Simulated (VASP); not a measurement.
Consider the following.

```
MnZrF6
1.0
    0.00000     4.13559     4.13559
    4.13559     0.00000     4.13559
    4.13559     4.13559     0.00000
Zr Mn F
1 1 6
Cartesian
  4.13559   4.13559   4.13559
  0.00000   0.00000   0.00000
  2.10915   4.13559   4.13559
  6.16204   4.13559   4.13559
  4.13559   2.10915   4.13559
  4.13559   6.16204   4.13559
  4.13559   4.13559   2.10915
  4.13559   4.13559   6.16204
```

All values below come from PBEsol GGA, VASP's PBE PAW potentials (set 64) (plane waves; VASP). Numerical set-up: 400 eV cut-off, 4×4×4 Γ-centred mesh, Fermi-Dirac smearing of 0.020 eV, potentials Zr_sv Mn_pv F.

The run has a spin-polarised start. Other spin orders were not tried in this run.

### Question
Give the spin-up energies of bands 28 to 41 at the high-symmetry points, in eV from the valence-band maximum.

### Answer

```tsv
band	Γ	X	U	L	W
28	-4.36	-4.45	-4.42	-4.16	-4.57
29	-3.83	-4.36	-4.35	-4.14	-4.54
30	-3.83	-4.36	-4.24	-4.14	-4.04
31	-3.83	-3.82	-3.92	-4.03	-4.04
32	-1.38	-1.38	-1.29	-1.23	-1.23
33	-1.38	-1.14	-1.17	-1.20	-1.23
34	-1.38	-1.14	-1.16	-1.20	-1.14
35	-0.45	-0.45	-0.25	0.00	-0.32
36	-0.45	-0.27	-0.22	0.00	-0.17
37	3.20	3.21	3.19	3.11	3.20
38	3.20	3.26	3.23	3.19	3.20
39	3.20	3.26	3.25	3.19	3.26
40	3.50	4.54	4.88	5.49	4.95
41	7.13	6.42	6.64	5.83	6.71
```

### Question
Give the spin-down energies of bands 28 to 41 at the high-symmetry points, in eV from the valence-band maximum.

### Answer

```csv
band,Γ,X,U,L,W
28,-4.31,-4.40,-4.30,-4.11,-4.47
29,-3.78,-4.30,-4.29,-4.09,-4.47
30,-3.78,-4.30,-4.17,-4.09,-3.98
31,-3.78,-3.77,-3.87,-3.98,-3.98
32,2.44,2.48,2.69,3.07,2.84
33,2.44,3.11,3.07,3.09,2.84
34,2.44,3.11,3.08,3.09,3.12
35,3.60,3.31,3.31,3.17,3.31
36,3.60,3.31,3.33,3.24,3.48
37,3.79,3.62,3.58,3.24,3.48
38,3.79,3.76,3.85,4.12,3.81
39,3.79,3.87,3.87,4.12,3.89
40,3.80,5.23,5.57,5.93,5.73
41,7.44,6.49,6.74,5.94,6.83
```

The gap is indirect, 2.44 eV, from the valence maximum at L to the conduction minimum at Γ.

The structure comes from a computed database's ZrMnF6 entry; how it stands against other phases isn't given here. The cell was not relaxed at this level.
